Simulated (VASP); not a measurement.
# ZrB2 with BLYP + D3(BJ): from relaxation to properties, part 2 of 4

What structure does ZrB2 take at this level, and what are its properties? The start cell is built, not measured: it takes the structure of COD entry 1510711, HfB2 (space group 191 there), with some of its atoms replaced by other elements, volume scaled by an estimate.

VASP 6.6.1, plane waves and PAW; the level of theory is named at each step.

So far. Step 2 (Relaxing cell and atoms (BLYP + D3(BJ))): It ends with forces that vanish by symmetry and a pressure of 0.11 GPa. Step 3 (Second relaxation): It ends with forces that vanish by symmetry and a pressure of 0.07 GPa. The volume moved by under 0.01 %: the run met its threshold at the first step. The relaxed cell has a = 3.124, c = 3.540 Å (conventional setting).

## 4. Single point with fields (BLYP + D3(BJ))

Level of this step: BLYP with D3(BJ); plane waves and PAW (Zr_sv, B) (VASP).

A single point on the relaxed cell gives a clean self-consistent state, with density, ELF and potential written out.

Input file INCAR:

```
SYSTEM = ZrB2
PREC = Accurate
ENCUT = 420
EDIFF = 1E-06
NELM = 100
ISMEAR = -1
SIGMA = 0.05
LREAL = .FALSE.
ALGO = Normal
GGA = B5
ALDAX = 1
AGGAX = 1
AGGAC = 1
ALDAC = 0
IVDW = 12
VDW_S6 = 1
VDW_S8 = 2.6996
VDW_A1 = 0.4298
VDW_A2 = 4.2359
LORBIT = 11
LWAVE = .FALSE.
LCHARG = .TRUE.
ISIF = 2
LELF = .TRUE.
LVHAR = .TRUE.
```

Input file POSCAR:

```
ZrB2
1.0
    3.1241735893      0.0000000000      0.0000000000
   -1.5620867947      2.7056144540      0.0000000000
    0.0000000000      0.0000000000      3.5397052372
Zr B
1 2
Direct
    0.0000000000      0.0000000000      0.0000000000
    0.3333333300      0.6666666700      0.5000000000
    0.6666666700      0.3333333300      0.5000000000
```

Input file KPOINTS:

```
Automatic mesh
0
Gamma
8 8 6
0 0 0
```

Potentials, in the order of the species: Zr_sv and B (PBE family, release 64).

Started as:

```console
mpirun -np 1 vasp_std
```

The log of the run:

```text
[... set-up lines as in an earlier step ...]
 entering main loop
       N       E                     dE             d eps       ncg     rms          rms(c)
[... 12 cycles as in an earlier step ...]
   1 F= -.24794466E+02 E0= -.24793392E+02  d E =-.214707E-02
```

The job ended after 19 s (1 MPI rank of AMD EPYC 7R43, shared host; peak memory 0.12 GiB).

From OUTCAR (step 4):

```text
The static configuration has the point symmetry D_6h.

 Found     40 irreducible k-points:

   NELECT =      18.0000    total number of electrons

 E-fermi :  11.4277

 Edisp (eV)   -2.75798

[... 20 parts as in an earlier step ...]
```

This step gave:

```
SCF cycles : 12
```

Valence electrons inside each PAW sphere by angular momentum. Sphere charges, by row:

| atom | s (e) | p (e) | d (e) | tot (e) |
| --- | --- | --- | --- | --- |
| Zr1 | 2.172 | 6.035 | 1.826 | 10.03 |
| B2 | 0.678 | 1.295 | 0 | 1.972 |
| B3 | 0.678 | 1.295 | 0 | 1.972 |

ELF in the ab plane at fractional z = 0.500, with atoms of B within 0.2 Å of it. It is the smooth field of the valence electrons, not physical close to the nuclei.

Ten even steps from '_' (0.01) to '@' (0.88):
```
..::--==**%%@@@@@@@@%%**==--::..
::--==++**##########**++==--::::
--==++**++==----==++**++==------
++****++--..__..--++****++======
##%%##==..____..==##%%##**++++**
@@@@##--______--##@@@@%%******%%
@@@@##--....--##@@@@@@##++++##@@
@@@@##==--==##@@@@@@##==--==##@@
@@@@##++++##@@@@@@##--....--##@@
@@%%******%%@@@@##--______--##@@
##**++++**##%%##==..____..==##%%
++======++****++--..__..--++****
--------==++**++==----==++**++==
::::::--==++**##########**++==--
....::--==**%%@@@@@@@@%%**==--::
....::--++##@@@@@@@@@@##++--::..
```
Columns run along a (3.1 Å), rows up along b (3.1 Å). Atoms in or near the plane, at fractional coordinates: B at (0.33, 0.67), B at (0.67, 0.33).

Electrostatic potential energy in the ab plane at fractional z = 0.500, with atoms of B within 0.2 Å of it. With pseudopotentials it is smooth inside the atoms' cores, unlike the true potential.

Ten even steps from '_' (-32 eV) to '@' (-1 eV):
```
@@@@@@@@@@%%##****##%%@@@@@@@@@@
@@@@@@@@%%++::....++%%@@@@@@@@@@
@@@@@@##--________::##@@@@@@@@@@
@@@@%%--__++@@++__--%%@@@@@@@@@@
@@%%++__++@@@@++__++%%@@@@@@@@@@
%%##::__@@@@@@__::##%%%%%%##%%%%
%%**..__++++__..**%%##++--::++##
%%**..______::**%%**::______..**
%%##++::--++##%%**..__++++__..**
%%%%%%##%%%%%%##::__@@@@@@__::##
@@@@@@@@@@@@%%++__++@@@@++__++%%
@@@@@@@@@@@@%%--__++@@++__--%%@@
@@@@@@@@@@@@##::________--##@@@@
@@@@@@@@@@@@%%++....::++%%@@@@@@
@@@@@@@@@@@@%%##****##%%@@@@@@@@
@@@@@@@@@@@@%%%%%%%%%%@@@@@@@@@@
```
Columns run along a (3.1 Å; values clipped at the 3rd and 97th percentile), rows up along b (3.1 Å). Atoms in or near the plane, at fractional coordinates: B at (0.33, 0.67), B at (0.67, 0.33).

Valence density in the ab plane at fractional z = 0.500, with atoms of B within 0.2 Å of it. It is the smooth field of the valence electrons, not physical close to the nuclei.

Ten even steps from '0' (0.14 e/Å³) to '9' (0.84 e/Å³):
```
0012357997532100
0113579997531100
1234789987432111
2357865687532212
4578633687543333
6799535997655455
8999669998777777
9998889999988899
8777777899966999
6554556799535997
4333345786336875
2212235786568753
1111234789987432
0001135799975311
0001235799753210
0001246898642100
```
Columns run along a (3.1 Å), rows up along b (3.1 Å). Atoms in or near the plane, at fractional coordinates: B at (0.33, 0.67), B at (0.67, 0.33).

In this run the pressure is 0.07 GPa, small enough to go on.

## 5. Bands along the symmetry lines (BLYP + D3(BJ))

The mesh alone shows little of the dispersion and can miss band extrema, so KPOINTS_OPT adds a path through the symmetry points after the self-consistent cycle.

INCAR, as its differences from that of step 4:

```diff
@@ -21,5 +21,2 @@
 LWAVE = .FALSE.
-LCHARG = .TRUE.
-ISIF = 2
-LELF = .TRUE.
-LVHAR = .TRUE.
+LCHARG = .FALSE.
```

POSCAR is that of step 4.

KPOINTS is that of step 4.

Input file KPOINTS_OPT:

```
Line mode
16
Line-mode
Reciprocal
  0.00000000   0.00000000   0.00000000 GAMMA
  0.50000000   0.00000000   0.00000000 M

  0.50000000   0.00000000   0.00000000 M
  0.33333333   0.33333333   0.00000000 K

  0.33333333   0.33333333   0.00000000 K
  0.00000000   0.00000000   0.00000000 GAMMA

  0.00000000   0.00000000   0.00000000 GAMMA
  0.00000000   0.00000000   0.50000000 A

  0.00000000   0.00000000   0.50000000 A
  0.50000000   0.00000000   0.50000000 L

  0.50000000   0.00000000   0.50000000 L
  0.33333333   0.33333333   0.50000000 H

  0.33333333   0.33333333   0.50000000 H
  0.00000000   0.00000000   0.50000000 A

  0.50000000   0.00000000   0.50000000 L
  0.50000000   0.00000000   0.00000000 M

  0.33333333   0.33333333   0.00000000 K
  0.33333333   0.33333333   0.50000000 H
```

Started as:

```console
mpirun -np 1 vasp_std
```

The log of the run:

```text
[... set-up lines as in an earlier step ...]
 entering main loop
       N       E                     dE             d eps       ncg     rms          rms(c)
[... 12 cycles as in an earlier step ...]
   1 F= -.24794466E+02 E0= -.24793392E+02  d E =-.214707E-02
 Start KPOINTS_OPT (optional k-point list driver)
k-point batch [1-40\144]
       N       E                     dE             ncg
DAV:   1     0.650385671126E+03   -0.19067E+05     1040
DAV:   2    -0.406620988716E+04   -0.47166E+04     1260
DAV:   3    -0.424448678775E+04   -0.17828E+03     1673
DAV:   4    -0.424781302284E+04   -0.33262E+01     1246
DAV:   5    -0.424787281730E+04   -0.59794E-01     1600
DAV:   6    -0.424787345693E+04   -0.63963E-03     1281
DAV:   7    -0.424787346074E+04   -0.38076E-05     1120
DAV:   8    -0.424787346095E+04   -0.21156E-06      880
[...]
k-point batch [121-144\144]
       N       E                     dE             ncg
DAV:   1     0.972355678150E+04   -0.16132E+05      624
DAV:   2     0.702689652655E+04   -0.26967E+04      744
DAV:   3     0.693713797530E+04   -0.89759E+02     1046
DAV:   4     0.693618582551E+04   -0.95215E+00      750
DAV:   5     0.693616513264E+04   -0.20693E-01      982
DAV:   6     0.693616501228E+04   -0.12037E-03      800
DAV:   7     0.693616501125E+04   -0.10297E-05      675
DAV:   8     0.693616501111E+04   -0.13506E-06      562
```

It took 42 s on 1 MPI rank; peak memory 0.12 GiB.

From OUTCAR (step 5):

```text
   NELECT =      18.0000    total number of electrons

 E-fermi :  11.4277

 Edisp (eV)   -2.75798

[... 20 parts as in an earlier step ...]

[... 2 further parts left out ...]
```

Electronic bands along the path, in eV, zero at the Fermi level; # counts the bands kept:

| point | #2 | #3 | #4 | #5 | #6 | #7 |
| --- | --- | --- | --- | --- | --- | --- |
| Γ | -2.71 | -2.71 | -2.66 | -2.53 | 3.35 | 3.35 |
| 0.53 of the way | -5.49 | -3.58 | -2.87 | -2.05 | 2.16 | 2.68 |
| M | -8.60 | -4.16 | -3.18 | -2.75 | 2.13 | 2.22 |
| 0.47 of the way | -8.44 | -5.00 | -3.84 | -0.97 | -0.54 | 3.25 |
| K | -7.86 | -6.99 | -2.68 | -2.68 | 1.47 | 1.47 |
| 0.47 of the way | -5.69 | -4.07 | -3.63 | -0.95 | 0.98 | 1.17 |
| Γ | -2.71 | -2.71 | -2.66 | -2.53 | 3.35 | 3.35 |
| 0.53 of the way | -5.44 | -2.08 | -2.08 | 0.02 | 1.26 | 1.26 |
| A | -6.98 | -1.09 | -1.09 | 0.43 | 0.43 | 0.67 |
| 0.53 of the way | -5.21 | -5.10 | -3.77 | -1.79 | 2.52 | 2.62 |
| L | -7.13 | -4.73 | -4.23 | -1.93 | 3.51 | 4.36 |
| 0.47 of the way | -7.64 | -4.90 | -3.68 | -2.17 | 3.65 | 5.23 |
| H | -8.91 | -5.05 | -2.67 | -2.67 | 3.90 | 5.92 |
| 0.47 of the way | -5.73 | -4.64 | -4.22 | -2.18 | 2.46 | 3.59 |
| A | -6.98 | -1.09 | -1.09 | 0.43 | 0.43 | 0.67 |
| jump to L | -7.13 | -4.73 | -4.23 | -1.93 | 3.51 | 4.36 |
| 0.47 of the way | -8.17 | -4.15 | -3.19 | -2.83 | 1.59 | 4.29 |
| M | -8.60 | -4.16 | -3.18 | -2.75 | 2.13 | 2.22 |
| jump to K | -7.86 | -6.99 | -2.68 | -2.68 | 1.47 | 1.47 |
| 0.47 of the way | -8.37 | -6.20 | -2.70 | -2.70 | 3.05 | 3.05 |
| H | -8.91 | -5.05 | -2.67 | -2.67 | 3.90 | 5.92 |

Of the projections kept (Zr, B), the largest for each band there; the rest of the weight can lie on other orbitals:

| point | #2 | #3 | #4 | #5 | #6 | #7 |
| --- | --- | --- | --- | --- | --- | --- |
| Γ | B 0.61 | B 0.61 | Zr 0.99 | B 0.85 | Zr 1.00 | Zr 1.00 |
| M | B 0.90 | Zr 0.57 | B 0.96 | Zr 0.88 | B 0.94 | Zr 1.00 |
| K | B 0.86 | B 0.72 | Zr 0.60 | Zr 0.60 | Zr 0.81 | Zr 0.81 |
| Γ | B 0.61 | B 0.61 | Zr 0.99 | B 0.85 | Zr 1.00 | Zr 1.00 |
| A | B 0.51 | B 1.00 | B 1.00 | Zr 0.79 | Zr 0.79 | Zr 1.00 |
| L | B 0.91 | B 0.71 | Zr 0.74 | B 0.73 | Zr 0.95 | B 0.91 |

The electronic bands as a text plot (rows in eV, shown from -8.0 to 5.9 only):

```
    5.6 |                                   ***                 *
    5.1 |                                  *   *       *
    4.5 |                                **     *     * *      *
    3.9 |        *                     **  ****                **
    3.3 |***               **         *****    ***    *  *    *
    2.7 |   *** * *       *  *        *          **       *
    2.2 |  *****   *     *    *     **            **   *   * *
    1.6 |       *   *    *         **              **   *** *
    1.0 |            ****      *** *                *
    0.4 |        * *  **        ***                  *
   -0.2 |                      *   *                *
   -0.7 |         *   ***     *     *              *
   -1.3 |        *               **  *            *  *
   -1.9 |  ***     * *   **  * **  *  ******     *    *
   -2.5 |***  ***   *      ****    *        *** *  **  *  *******
   -3.1 | *******  * *   *** *      *       * **   *    ** *
   -3.6 |   **    *   *****         **     *    * *    * **
   -4.2 |  *  ****      *     *       *****      **   * *  *
   -4.8 |   *          * *           ** **********    **        *
   -5.4 |         *   *        *     **           *            *
   -6.0 |    *         **       *   *            *            *
   -6.5 |          * **          * *   *        *  **       **
   -7.1 |     *     **            *     ***          **
   -7.7 |           *                      *   *       *    *
         Γ      M   K       Γ     A      L   H      A|L   M|K   H
```

There is no gap at this level.

Of the bands kept, 2 cross the Fermi level on this path.

## 6. Density of states (BLYP + D3(BJ))

Here the states are counted by energy and projected on the atoms. The mesh is finer than in the run before.

INCAR, as its differences from that of step 5:

```diff
@@ -5,3 +5,3 @@
 NELM = 100
-ISMEAR = -1
+ISMEAR = -5
 SIGMA = 0.05
@@ -22 +22,2 @@
 LCHARG = .FALSE.
+NEDOS = 2001
```

POSCAR is that of step 5.

Input file KPOINTS:

```
Automatic mesh
0
Gamma
12 12 9
0 0 0
```

Started as:

```console
mpirun -np 1 vasp_std
```

The log of the run:

```text
[... set-up lines as in an earlier step ...]
 entering main loop
       N       E                     dE             d eps       ncg     rms          rms(c)
DAV:   1     0.990808060228E+02    0.99081E+02   -0.89399E+03  2478   0.119E+03
DAV:   2    -0.206172523461E+02   -0.11970E+03   -0.11620E+03  2860   0.313E+02
DAV:   3    -0.251184808076E+02   -0.45012E+01   -0.44668E+01  3943   0.535E+01
DAV:   4    -0.252192856329E+02   -0.10080E+00   -0.10075E+00  3138   0.737E+00
DAV:   5    -0.252215736888E+02   -0.22881E-02   -0.22894E-02  3842   0.878E-01    0.217E+01
DAV:   6    -0.220476488667E+02    0.31739E+01   -0.95866E+00  2970   0.215E+01    0.857E+00
DAV:   7    -0.220328560653E+02    0.14793E-01   -0.10323E+00  3783   0.646E+00    0.328E+00
DAV:   8    -0.220419522622E+02   -0.90962E-02   -0.12106E-01  2948   0.332E+00    0.870E-01
DAV:   9    -0.220370249421E+02    0.49273E-02   -0.24025E-02  3162   0.127E+00    0.148E-01
DAV:  10    -0.220370264647E+02   -0.15225E-05   -0.11189E-03  3145   0.282E-01    0.509E-02
DAV:  11    -0.220370391258E+02   -0.12661E-04   -0.47503E-05  3114   0.765E-02    0.182E-02
DAV:  12    -0.220370488084E+02   -0.96826E-05   -0.72659E-06  3134   0.279E-02    0.300E-03
DAV:  13    -0.220370489834E+02   -0.17500E-06   -0.40803E-07  1510   0.735E-03
   1 F= -.24795030E+02 E0= -.24795030E+02  d E =0.000000E+00
 -----------------------------------------------------------------------------
|                                                                             |
|           W    W    AA    RRRRR   N    N  II  N    N   GGGG   !!!           |
|           W    W   A  A   R    R  NN   N  II  NN   N  G    G  !!!           |
|           W    W  A    A  R    R  N N  N  II  N N  N  G       !!!           |
|           W WW W  AAAAAA  RRRRR   N  N N  II  N  N N  G  GGG   !            |
|           WW  WW  A    A  R   R   N   NN  II  N   NN  G    G                |
|           W    W  A    A  R    R  N    N  II  N    N   GGGG   !!!           |
|                                                                             |
|     Tetrahedron method does not include variations of the Fermi             |
|     occupations, so forces and stress will be inaccurate. We suggest        |
|     using a different smearing scheme ISMEAR = 1 or 2 for metals in         |
|     relaxations.                                                            |
|                                                                             |
 -----------------------------------------------------------------------------
```

Elapsed: 54 s, on 1 MPI rank; peak memory 0.14 GiB.

OUTCAR, selected parts (step 6):

```text
   k-points           NKPTS =     95   k-points in BZ     NKDIM =     95   number of bands    NBANDS=     13

   NELECT =      18.0000    total number of electrons

 E-fermi :  11.5009

 k-point     1 :       0.0000    0.0000    0.0000
  band No.  band energies     occupation
    ...
      5      -1.4300      2.00000
      6       8.7171      2.00000
      7       8.7171      2.00000
      8       8.7686      2.00000
      9       8.8934      2.00000
     10      14.7782      0.00000
     11      14.7782      0.00000
     12      15.3470      0.00000
     13      15.3470      0.00000

 Edisp (eV)   -2.75798

  Total       0.02365     0.02365    -0.00648    -0.00000    -0.00000    -0.00000
  in kB       1.26652     1.26652    -0.34711    -0.00000    -0.00000    -0.00000
  external pressure =        0.73 kB  Pullay stress =        0.00 kB

 POSITION                                       TOTAL-FORCE (eV/Angst)
 -----------------------------------------------------------------------------------
      0.00000      0.00000      0.00000        -0.000000      0.000000      0.000000
     -0.00000      1.80374      1.76985         0.000000      0.000000      0.000000
      1.56209      0.90187      1.76985        -0.000000     -0.000000     -0.000000
 -----------------------------------------------------------------------------------
    total drift:                                0.000000     -0.000000     -0.000000

  FREE ENERGIE OF THE ION-ELECTRON SYSTEM (eV)
  ---------------------------------------------------
  free  energy   TOTEN  =       -24.7950295676 eV

  energy  without entropy=      -24.7950295676  energy(sigma->0) =      -24.79502957

[... 7 parts as in an earlier step ...]

[... 9 further parts left out ...]
```

With tetrahedra the forces and stress of a metal are not exact derivatives of the energy.

This step gave:

- SCF cycles: 13
- irreducible k-points: 95
- free energy (TOTEN): -24.80 eV
- Fermi energy: 11.50 eV
- pressure: 0.07286 GPa
- DOS at the Fermi level: 0.1955 states/eV/cell

The density of states has structure finer than the step of the table below, so its rows give means over 0.5 eV, whole bins alone (the curve runs from -12.0 to 1.27 eV). Peaks (eV: height): total -10.13: 1.07, -4.77: 1.59, -3.45: 3.03, -2.63: 2.05; Zr d -10.13: 0.101, -4.71: 0.216, -3.45: 0.552, -2.63: 0.590; B p -4.77: 0.655, -3.45: 1.10, -2.63: 0.534; B s -10.13: 0.454, -7.83: 0.235.

States under -12.0 eV and over 1.3 eV are left out. The density of states by energy, zero at the Fermi level; means over each step; values in states/eV/cell:

| energy (eV) | total | Zr d | B p | B s |
| --- | --- | --- | --- | --- |
| -11.5 | 0.356 | 0.00548 | 0.0127 | 0.164 |
| -11.0 | 0.642 | 0.0166 | 0.0271 | 0.301 |
| -10.5 | 0.809 | 0.0462 | 0.0532 | 0.361 |
| -10.0 | 0.885 | 0.0785 | 0.0802 | 0.370 |
| -9.5 | 0.600 | 0.0486 | 0.0713 | 0.234 |
| -9.0 | 0.272 | 0.0184 | 0.0373 | 0.103 |
| -8.5 | 0.259 | 0.0184 | 0.0455 | 0.0878 |
| -8.0 | 0.663 | 0.0544 | 0.141 | 0.197 |
| -7.5 | 0.668 | 0.0561 | 0.160 | 0.181 |
| -7.0 | 0.528 | 0.0506 | 0.138 | 0.127 |
| -6.5 | 0.525 | 0.0540 | 0.151 | 0.0920 |
| -6.0 | 0.663 | 0.0689 | 0.212 | 0.0767 |
| -5.5 | 0.862 | 0.0918 | 0.307 | 0.0605 |
| -5.0 | 1.19 | 0.143 | 0.496 | 0.0386 |
| -4.5 | 1.16 | 0.168 | 0.465 | 0.0424 |
| -4.0 | 1.67 | 0.329 | 0.588 | 0.0366 |
| -3.5 | 2.36 | 0.457 | 0.844 | 0.0255 |
| -3.0 | 1.22 | 0.262 | 0.455 | 0.00960 |
| -2.5 | 1.76 | 0.528 | 0.445 | 0.00716 |
| -2.0 | 1.14 | 0.467 | 0.215 | 0.00260 |
| -1.5 | 0.738 | 0.354 | 0.110 | 8.3e-4 |
| -1.0 | 0.413 | 0.210 | 0.0551 | 4.0e-4 |
| -0.5 | 0.140 | 0.0779 | 0.0160 | 2.0e-4 |
| 0.0 | 0.226 | 0.117 | 0.0344 | 3.3e-4 |
| 0.5 | 0.575 | 0.296 | 0.0917 | 0.00170 |
| 1.0 | 0.922 | 0.481 | 0.145 | 0.00711 |

The finer mesh and the other smearing move the Fermi level by +0.07 eV from the 8×8×6 run, one measure of the sampling error in the zero of the bands above. Of the states within 0.3 eV of the Fermi level, the largest shares in the PAW spheres are Zr d 52 % and B p 15 %. The rest lies in smaller channels or between the spheres.

[end of part 2 of 4]

[Lines on the potential files, build, host, timing and source positions are cut from VASP's logs without a mark.]

[Logs are printed without paths, hosts, clocks, repeated set-up lines and the standing remarks that a program may print on its own settings, such as how far it seeks lower states.]

[Hosts, paths, dates, database ids (printed as entryN), source tags and the programs' standing remarks are cut or masked in the printed files.]

[A measured line is paired with the nearest computed mode of its activity, which favours agreement.]

[In band tables of VASP the shares of atoms and orbitals are scaled to a sum of 1 inside the atoms' spheres.]
